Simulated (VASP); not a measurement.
# RuF2 (R-3m) in VASP: further runs

One crystal, RuF2, is run at these levels: PBEsol+U, r2SCAN+U; tasks: single point.

Everything below comes from runs of VASP 6.6.1. Logs are shortened: lines on timing, memory, paths and dates and some standing lists are left out, and cuts for length are marked.

### Step 1. Starting point

The structure is trigonal, space group R-3m (No. 166). The conventional cell has a = 2.953 Å, b = 2.953 Å, c = 13.393 Å, α = 90.00°, β = 90.00°, γ = 120.00°. Ru (site symmetry -3m) is surrounded by 6 F at 2.02 Å. F (site symmetry 3m) has 3 Ru at 2.02 Å as nearest neighbours.

The cell was built by a generator and needn't be a form met in nature.

### Step 2. Single point, PBEsol+U, collinear spin, ferromagnetic start

Input file INCAR:

```
SYSTEM = RuF2
PREC = Accurate ; ENCUT = 520
EDIFF = 1E-6 ; ISMEAR = 0
SIGMA = 0.05 ; LREAL = .False.
LASPH = .True. ; NELM = 80
ALGO = Normal ; ISIF = 2
LWAVE = .False. ; LCHARG = .False.
ISPIN = 2 ; MAGMOM = 1 0 0
LORBIT = 11 ; LMAXMIX = 4
LDAU = .True. ; LDAUTYPE = 2
LDAUL = 2 -1 ; LDAUU = 8 0
LDAUJ = 0 0 ; LDAUPRINT = 1
GGA = PS
```

Input file KPOINTS:

```
regular mesh
0
Gamma
  7 7 7
  0 0 0
```

Input file POSCAR:

```
RuF2
1.0
    1.4766179400      0.8525257600      4.4643721500
   -1.4766179400      0.8525257600      4.4643721500
    0.0000000000     -1.7050515300      4.4643721500
Ru F
1 2
Direct
    0.0000000000      0.0000000000      0.0000000000
    0.2520000000      0.2520000000      0.2520000000
    0.7480000000      0.7480000000      0.7480000000
```

Potentials or basis: VASP PAW PBE potentials, release 64 (Ru_pv, F).

The run is started by

```
$ cat potpaw_PBE.64/Ru_pv/POTCAR potpaw_PBE.64/F/POTCAR > POTCAR
$ mpirun -np 1 vasp_std > vasp.out
```

OUTCAR:

```text
SYSTEM = RuF2
   PREC = Accurate
   ENCUT = 520
   EDIFF = 1E-6
   ISMEAR = 0
   LREAL = .False.
   LASPH = .True.
   NELM = 80
   ISIF = 2
   ISPIN = 2
   LORBIT = 11
   GGA = PS

 ion  position               nearest neighbor table
   1  0.000  0.000  0.000-   3 2.02   2 2.02   3 2.02   3 2.02   2 2.02   2 2.02
   2  0.252  0.252  0.252-   1 2.02   1 2.02   1 2.02
   3  0.748  0.748  0.748-   1 2.02   1 2.02   1 2.02

  LATTYP: Found a trigonal (rhomboedric) cell.
 ALAT       =     4.7788931151
 COS(alpha) =     0.8090535270

  Lattice vectors:

 A1 = (   1.4766179400,   0.8525257600,   4.4643721500)
 A2 = (  -1.4766179400,   0.8525257600,   4.4643721500)
 A3 = (   0.0000000000,  -1.7050515300,   4.4643721500)

Analysis of symmetry for initial positions (statically):
=====================================================================
 Subroutine PRICEL returns:
 Original cell was already a primitive cell.

 Routine SETGRP: Setting up the symmetry group for a
 trigonal (rhombohedral) supercell.

 Subroutine GETGRP returns: Found 12 space group operations
 (whereof 12 operations were pure point group operations)
 out of a pool of 12 trial point group operations.

The static configuration has the point symmetry D_3d.

Analysis of symmetry for dynamics (positions and initial velocities):
=====================================================================
 Subroutine PRICEL returns:
 Original cell was already a primitive cell.

 Routine SETGRP: Setting up the symmetry group for a
 trigonal (rhombohedral) supercell.

 Subroutine GETGRP returns: Found 12 space group operations
 (whereof 12 operations were pure point group operations)
 out of a pool of 12 trial point group operations.

The dynamic configuration has the point symmetry D_3d.

Analysis of structural, dynamic, and magnetic symmetry:
=====================================================================
 Subroutine PRICEL returns:
[... 189 lines left out ...]
  o =  0.1678  v = -0.5750  0.0000 -0.0000 -0.8182  0.0000  0.0000  0.0000  0.0000  0.0000  0.0000      0.0000  0.0000  0.0000  0.0000  0.0000  0.0000  0.0000  0.0000  0.0000  0.0000
  o =  0.9283  v =  0.0000 -0.5750  0.0000  0.0000  0.8182  0.0000  0.0000  0.0000  0.0000  0.0000      0.0000  0.0000  0.0000  0.0000  0.0000  0.0000  0.0000  0.0000  0.0000  0.0000
  o =  0.9283  v = -0.8182  0.0000  0.0000  0.5750 -0.0000  0.0000  0.0000  0.0000  0.0000  0.0000      0.0000  0.0000  0.0000  0.0000  0.0000  0.0000  0.0000  0.0000  0.0000  0.0000
  o =  0.9283  v =  0.0000  0.0000  0.0000  0.0000  0.0000  0.0000 -0.5751  0.0000  0.0000  0.8181      0.0000  0.0000  0.0000  0.0000  0.0000  0.0000  0.0000  0.0000  0.0000  0.0000
  o =  0.9283  v =  0.0000  0.0000  0.0000  0.0000  0.0000 -0.8181  0.0000  0.0000  0.5751 -0.0000      0.0000  0.0000  0.0000  0.0000  0.0000  0.0000  0.0000  0.0000  0.0000  0.0000
  o =  0.9316  v =  0.0000 -0.0000 -1.0000  0.0000  0.0000  0.0000  0.0000  0.0000  0.0000  0.0000      0.0000  0.0000  0.0000  0.0000  0.0000  0.0000  0.0000  0.0000  0.0000  0.0000
  o =  0.9316  v =  0.0000  0.0000  0.0000  0.0000  0.0000  0.0000 -0.0000 -1.0000  0.0000  0.0000      0.0000  0.0000  0.0000  0.0000  0.0000  0.0000  0.0000  0.0000  0.0000  0.0000

 number of electron      27.9999999 magnetization      -0.0000015

 Free energy of the ion-electron system (eV)
  ---------------------------------------------------
  ext. energy  EPLUGINS =         0.00000000
  ---------------------------------------------------
  free energy    TOTEN  =       -11.40282932 eV

  energy without entropy =      -11.40282932  energy(sigma->0) =      -11.40282932

 E-fermi :   4.0524     XC(G=0): -11.4511

 val. band max:        3.7938186418   @ k =  -0.2857   0.1429   0.1429
 cond. band min:       8.4665598077   @ k =   0.0000   0.0000   0.0000
 fundamental gap:      4.6727411658
 Fermi energy:         4.0524082433

 spin component 1

 k-point     1 :       0.0000    0.0000    0.0000
  band No.  band energies     occupation
      1     -36.1111      1.00000
      2     -35.9993      1.00000
      3     -35.9993      1.00000
      4     -19.7102      1.00000
      5     -18.6996      1.00000
      6      -3.5974      1.00000
[... 1049 lines left out ...]
     18      15.0907      0.00000
     19      18.2470      0.00000

 [... further k-points ...]

------------------------ aborting loop because EDIFF is reached ----------------------------------------

  FORCE on cell =-STRESS in cart. coord.  units (eV):
  Direction    XX          YY          ZZ          XY          YZ          ZX
  --------------------------------------------------------------------------------------
  -------------------------------------------------------------------------------------
  Total        8.1536604      8.1536604      4.4899931      0.0000000     -0.0000000      0.0000000
  in kB      387.4145352    387.4145336    213.3383629      0.0000000     -0.0000002      0.0000000
  external PRESSURE =     329.3891439 kB  Pullay stress =       0.0000000 kB

 VOLUME and BASIS-vectors are now :
 -----------------------------------------------------------------------------
  energy-cutoff  :      520.00
  volume of cell :       33.72
      direct lattice vectors                 reciprocal lattice vectors
     1.476617940  0.852525760  4.464372150     0.338611625  0.195497513  0.074665221
    -1.476617940  0.852525760  4.464372150    -0.338611625  0.195497513  0.074665221
     0.000000000 -1.705051530  4.464372150     0.000000000 -0.390995026  0.074665221

 POSITION                                       TOTAL-FORCE (eV/Angst)
 -----------------------------------------------------------------------------------
      0.00000      0.00000      0.00000         0.000000     -0.000000     -0.000000
      0.00000     -0.00000      3.37507         0.000000      0.000000     -1.857909
      0.00000     -0.00000     10.01805         0.000000     -0.000000      1.857909
 -----------------------------------------------------------------------------------
    total drift:                               -0.000000      0.000000     -0.000000

  FREE ENERGIE OF THE ION-ELECTRON SYSTEM (eV)
  ---------------------------------------------------
  free  energy   TOTEN  =       -11.4028293157 eV

  energy  without entropy=      -11.4028293157  energy(sigma->0) =      -11.40282932

 total charge

# of ion       s       p       d       tot
------------------------------------------
    1        0.234   6.212   6.193  12.639
    2        1.733   4.393   0.000   6.126
    3        1.733   4.393   0.000   6.126
--------------------------------------------------
tot          3.700  14.998   6.193  24.892

 magnetization (x)

# of ion       s       p       d       tot
------------------------------------------
    1       -0.000  -0.000  -0.000  -0.000
    2        0.000   0.000   0.000   0.000
    3        0.000   0.000   0.000   0.000
--------------------------------------------------
tot         -0.000   0.000  -0.000   0.000
```

OSZICAR:

```text
N       E                     dE             d eps       ncg     rms          rms(c)
DAV:   1     0.280097833423E+03    0.28010E+03   -0.16914E+04  3352   0.149E+03
DAV:   2     0.287842582131E+01   -0.27722E+03   -0.27024E+03  3779   0.429E+02
DAV:   3    -0.701127717958E+01   -0.98897E+01   -0.98312E+01  3710   0.860E+01
[... 13 lines left out ...]
DAV:  17    -0.114028080581E+02   -0.88021E-04   -0.30516E-03  3725   0.219E-01    0.788E-03
DAV:  18    -0.114028235789E+02   -0.15521E-04   -0.31559E-04  3737   0.731E-02    0.402E-03
DAV:  19    -0.114028284610E+02   -0.48822E-05   -0.20732E-04  3764   0.565E-02    0.275E-03
DAV:  20    -0.114028292157E+02   -0.75466E-06   -0.36302E-05  3647   0.250E-02    0.137E-03
DAV:  21    -0.114028293157E+02   -0.99994E-07   -0.41925E-07  2148   0.429E-03
   1 F= -.11402829E+02 E0= -.11402829E+02  d E =-.159137E-14  mag=    -0.0000
```

Run time: 90 s. Hardware: 1 thread of AMD EPYC 9R45 (Zen 5), shared host; peak memory 0.23 GiB.

Results:

```yaml
Free_energy: -11.4028 eV
Pressure: 32.9 GPa
Largest_force: 1.858 eV/Å
Band_gap_on_the_k_mesh: 4.67 eV, indirect (least direct gap 4.72 eV)
Net_moment: 0.00 μB per cell
Valence_electrons_inside_the_program's_atomic_spheres: Ru 12.64; F 6.13
```

Forces in eV/Å, atoms in the order of the input:
```
Ru   0.000  0.000  0.000
F    0.000  0.000 -1.858
F    0.000  0.000  1.858
```

Stress tensor (GPa, compression positive):
```
38.74  0.00  0.00
 0.00 38.74  0.00
 0.00  0.00 21.33
```

Eigenvalues of the final occupation matrices:
| site | spin | trace | eigenvalues |
| --- | --- | --- | --- |
| site 1 d | 1 | 3.12 | 0.17 0.17 0.93 0.93 0.93 |
| site 1 d | 2 | 3.12 | 0.17 0.17 0.93 0.93 0.93 |

Caveat: the pressure on the cell as given is tens of GPa; the PAW data sets were made with another functional, which shifts forces and pressure a little; an odd mesh through Γ misses points on the zone boundary, where band edges often lie.

### Step 3. Single point, PBEsol+U, collinear spin, zero start

Input file INCAR:

```
PREC = Accurate ; ENCUT = 520
EDIFF = 1E-6 ; ISMEAR = 0
SIGMA = 0.05 ; LREAL = F
LASPH = T ; NELM = 80
ALGO = Normal ; ISIF = 2
LWAVE = F ; LCHARG = F
ISPIN = 2 ; MAGMOM = 0 0 0
LORBIT = 11 ; LMAXMIX = 4
LDAU = T ; LDAUTYPE = 2
LDAUL = 2 -1 ; LDAUU = 8 0
LDAUJ = 0 0 ; LDAUPRINT = 1
GGA = PS ; NBANDS = 25
```

Input file KPOINTS:

```
Automatic mesh
0
Gamma
  7 7 7
```

POSCAR is that of step 2.

Potentials or basis: VASP PAW PBE potentials, release 64 (Ru_pv, F).

The run is started by

```
$ cat potpaw_PBE.64/Ru_pv/POTCAR potpaw_PBE.64/F/POTCAR > POTCAR
$ mpirun -np 1 vasp_std > vasp.out
```

Wall time 83 s (1 thread of AMD EPYC 9R45 (Zen 5), shared host); peak memory 0.24 GiB.

The run converged. Its results:

```yaml
Free_energy: -11.4028 eV
Pressure: 32.9 GPa
Largest_force: 1.859 eV/Å
Band_gap_on_the_k_mesh: 4.67 eV, indirect (least direct gap 4.72 eV)
Net_moment: 0.00 μB per cell
Valence_electrons_inside_the_program's_atomic_spheres: Ru 12.64; F 6.13
```

Forces in eV/Å, atoms in the order of the input:
```
Ru   0.000  0.000  0.000
F    0.000  0.000 -1.859
F    0.000  0.000  1.859
```

Stress tensor (GPa, compression positive):
```
38.74  0.00  0.00
 0.00 38.74  0.00
 0.00  0.00 21.32
```

Levels at points of the mesh, in eV from the valence-band top:
Spin up:
```
           k point  band 10  band 11  band 12  band 13  band 14  band 15  band 16  band 17  band 18  band 19
(0.00, 0.00, 0.00)    -3.57    -3.14    -1.36    -1.36    -0.05     4.67     6.41     6.41    10.17    14.45
```
Spin down:
| k point | band 11 | band 12 | band 13 | band 14 | band 15 | band 16 | band 17 | band 18 |
| --- | --- | --- | --- | --- | --- | --- | --- | --- |
| (0.00, 0.00, 0.00) | -3.14 | -1.36 | -1.36 | -0.05 | 4.67 | 6.41 | 6.41 | 10.17 |

Eigenvalues of the final occupation matrices:
| site | spin | trace | eigenvalues |
| --- | --- | --- | --- |
| site 1 d | 1 | 3.12 | 0.17 0.17 0.93 0.93 0.93 |
| site 1 d | 2 | 3.12 | 0.17 0.17 0.93 0.93 0.93 |

Caveat: the pressure on the cell as given is tens of GPa; the PAW data sets were made with another functional, which shifts forces and pressure a little; an odd mesh through Γ misses points on the zone boundary, where band edges often lie.

(Part 1 of 3 ends here.)
